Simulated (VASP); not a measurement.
VASP ran on this input.

**KPOINTS**
```
Automatic mesh
0
Gamma
5 5 5
0 0 0
```

### INCAR
```
SYSTEM = Na2S
PREC = Accurate
ENCUT = 400
EDIFF = 1E-6
NELM = 100
ALGO = Normal
LREAL = .FALSE.
LASPH = .TRUE.
ISMEAR = 0
SIGMA = 0.05
LWAVE = .FALSE.
LCHARG = .FALSE.
ISIF = 2
METAGGA = R2SCAN
LEPSILON = .TRUE.
```

File POSCAR:
```
Na2S
1
    0.0000000000     3.3354000000     3.3354000000
    3.3354000000     0.0000000000     3.3354000000
    3.3354000000     3.3354000000     0.0000000000
Na S
2 1
Direct
  0.2500000000   0.2500000000   0.2500000000
  0.7500000000   0.7500000000   0.7500000000
  0.0000000000   0.0000000000   0.0000000000
```

POTCAR, in this order: Na_pv S (PBE.64 set). Program: vasp_std.

The resulting files:

Task: Read input and log: which fault does this run have?
(A) simple mixing (IMIX = 1) with AMIX above 1 overshoots
(B) LEPSILON was set with a meta-GGA
(C) a line-mode KPOINTS file was used for a self-consistent run
(D) ISPIN is misspelt, so the run is not spin-polarised

Result: B, LEPSILON was set with a meta-GGA. VASP stops with an error: You have switched on METAGGA and linear-response routines. This combination is currently not supported. If you have selected LEPSILON=.TRUE., you can try using LCALCEPS=.TRUE. instead. In all other cases, VASP will stop. SOOO sorry... ----> I REFUSE TO CONTINUE WITH THIS SICK JOB ... BYE!!! <----

To mend it, use a GGA with LEPSILON, or finite fields (LCALCEPS) with the meta-GGA. The plain static run on this cell (PBE GGA, plane waves, VASP's PBE PAW potentials (set 64)) converges, and its OSZICAR ends with
```
   1 F= -.99630992E+01 E0= -.99630992E+01  d E =-.258291E-16
```

The compound is Na2S in the antifluorite structure. The cell was not relaxed at this level.
